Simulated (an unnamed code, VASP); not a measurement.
**Al3Sb2P: VASP beside the unnamed code**

Contents of INCAR:

```
PREC     = Accurate       # precision mode
ENCUT    = 600            # plane-wave cutoff, eV
EDIFF    = 1E-6           # SCF threshold, eV
ISMEAR   = 0              # smearing method
SIGMA    = 0.1            # smearing width, eV
LREAL    = F              # projectors in reciprocal space
LASPH    = T              # aspherical terms in the spheres
NELM     = 100            # most SCF steps
ALGO     = Normal         # electronic algorithm
ISIF     = 3              # what is computed and relaxed
LWAVE    = F              # write WAVECAR
LCHARG   = F              # write CHGCAR
GGA      = PE             # functional
IBRION   = 2              # ionic algorithm
NSW      = 90             # ionic steps
EDIFFG   = -0.04          # ionic threshold
```

File KPOINTS:

```
Automatic mesh
0
Gamma
  6 6 2
```

POSCAR

```
Al3Sb2P
1.0
    3.6996788600      0.0000000000      0.0000000000
    0.0000000000      3.6996788600      0.0000000000
    0.0000000000      0.0000000000      8.0520470900
Al Sb P
3 2 1
Direct
    0.5000000000      0.0000000000      0.9983087800
    0.0000000000      0.5000000000      0.9983087800
    0.0000000000      0.0000000000      0.3792572600
    0.5000000000      0.5000000000      0.2665635600
    0.0000000000      0.0000000000      0.7339377400
    0.5000000000      0.5000000000      0.6236239100
```

Input for the unnamed code:

```yaml
crystal:
  lattice:
    - [3.69967886, 0.0, 0.0]
    - [0.0, 3.69967886, 0.0]
    - [0.0, 0.0, 8.05204709]
  atoms:
    - { symbol: Al, position: [0.5, 0.0, 0.99830878] }
    - { symbol: Al, position: [0.0, 0.5, 0.99830878] }
    - { symbol: Al, position: [0.0, 0.0, 0.37925726] }
    - { symbol: Sb, position: [0.5, 0.5, 0.26656356] }
    - { symbol: Sb, position: [0.0, 0.0, 0.73393774] }
    - { symbol: P, position: [0.5, 0.5, 0.62362391] }
basis:
  ecutwfc: 420
kpoints:
  mp_grid: { grid: [6, 6, 2] }
hamiltonian:
  xc: pbe
scf:
  occupations: { method: gaussian, width: 0.1 }
  lower_state_search: "off"
output:
  forces: true
  stress: true
  eigenvalues: true
relax:
  adjacent_minimum: "off"
  f_tol: 0.04
  max_steps: 70
  cell: { stress_tol: 0.4 }
```

Change from the starting cell: species swapped into the Zr2P3S type (P4mm, No. 99).

Alike in both runs: task relaxation of cell and atoms; functional PBE; k mesh 6 × 6 × 2; occupations gaussian, width 0.1 eV; no spin polarisation.

|  | VASP | unnamed code |
| --- | --- | --- |
| version | VASP 6.6.1 | unnamed code |
| potentials or method | VASP PAW PBE potentials, release 64 (Al, Sb, P) | scalar-relativistic, plane waves, PAW |
| plane-wave cutoff (eV) | 600 | 420 |
| valence electrons in the cell | 24 | 44 |

```csv
,VASP,unnamed code,unnamed code less VASP
"gap on the k mesh at the Fermi level, each at its own relaxed structure (eV)",none,none,-
relaxed volume (Å³/atom),21.65,20.92,-0.727
relaxed cell length with the largest relative difference (Å),8.402,7.970,-0.4313
energy change over the relaxation (meV/atom),-286,-302,-16.7
```

A gap of «none» marks a metal or a gap that the smearing closes. One of these differences is far larger than is usual between the two programs; its cause wasn't traced. The two sets of potentials don't hold the same shells in valence.

Caveats: the k mesh is coarse (spacing up to 0.39 Å⁻¹), so the values aren't converged; the volume moved by over 15 % (VASP). Spin-orbit coupling is left out, which matters for the levels of Sb.

How long it took:

- unnamed code: 150 s of wall time on 1 thread of an AMD EPYC (Zen 3), started by `dft run input.yaml --threads 1 --pin off --max-ram 2560MiB --backend cpu --events-out ev --progress --plain --runs-dir out`.

Each time is that of a single run on a host shared with other jobs, which can slow it. The unnamed code's time covers its whole relaxation, of 13 steps. The unnamed code was a development build. These times show the scale of the cost.
